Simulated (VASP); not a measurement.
These are PBEsol GGA, VASP's PBE PAW potentials (set 64) (plane waves; VASP 6.6.1) values and carry that method's errors.

VASP ran on this input.

### KPOINTS
```
K-points
0
gamma
6 6 6
0 0 0
```

### INCAR
```
SYSTEM = Al2HgS4
PREC = Accurate; ENCUT = 300; LREAL = .FALSE.
LASPH = .TRUE.
EDIFF = 1E-6; NELM = 100; ALGO = Normal
LMAXMIX = 6
ISMEAR = -1; SIGMA = 0.01
GGA = PS
ISIF = 2
LWAVE = .FALSE.; LCHARG = .FALSE.
```

### POSCAR
```
Al2HgS4
1
   -2.8294550000     2.8294550000     5.1993230000
    2.8294550000    -2.8294550000     5.1993230000
    2.8294550000     2.8294550000    -5.1993230000
Al Hg S
2 1 4
Direct
  0.2500000000   0.7500000000   0.5000000000
  0.5000000000   0.5000000000   0.0000000000
  0.0000000000   0.0000000000   0.0000000000
  0.1453600000   0.5974600000   0.0135400000
  0.4025400000   0.4160800000   0.5479000000
  0.5839200000   0.1318200000   0.9864600000
  0.8681800000   0.8546400000   0.4521000000
```

POTCAR, in this order: Al Hg S (PBE.64 set). Program: vasp_std.

### Question
What does the run give for the energy per atom (σ→0), pressure?

### Answer

| Quantity | Result |
|---|---|
| energy per atom (σ→0) | -4.568 eV/atom |
| pressure | -3.52 GPa |

### OSZICAR
```
...
DAV:   8    -0.319813788747E+02    0.15515E-01   -0.37766E-01  2129   0.613E+00    0.122E+00
DAV:   9    -0.319735413623E+02    0.78375E-02   -0.51455E-02  2223   0.285E+00    0.390E-01
DAV:  10    -0.319742134203E+02   -0.67206E-03   -0.72567E-03  1970   0.501E-01    0.223E-01
DAV:  11    -0.319739051501E+02    0.30827E-03   -0.12135E-03  2383   0.361E-01    0.110E-01
DAV:  12    -0.319739282409E+02   -0.23091E-04   -0.41980E-04  2156   0.160E-01    0.339E-02
DAV:  13    -0.319739514591E+02   -0.23218E-04   -0.55785E-05  2287   0.469E-02    0.218E-02
DAV:  14    -0.319739508064E+02    0.65268E-06   -0.47162E-06  2014   0.180E-02
   1 F= -.31973951E+02 E0= -.31973951E+02  d E =-.767693E-13
```

The structure comes from a computed database's Al2HgS4 entry with its cell scaled, so much of the pressure can come from that scaling; how it stands against other phases isn't given here. The cell was not relaxed at this level, and at the low cutoff of 300 eV the pressure also holds some Pulay stress, so it isn't a converged value.
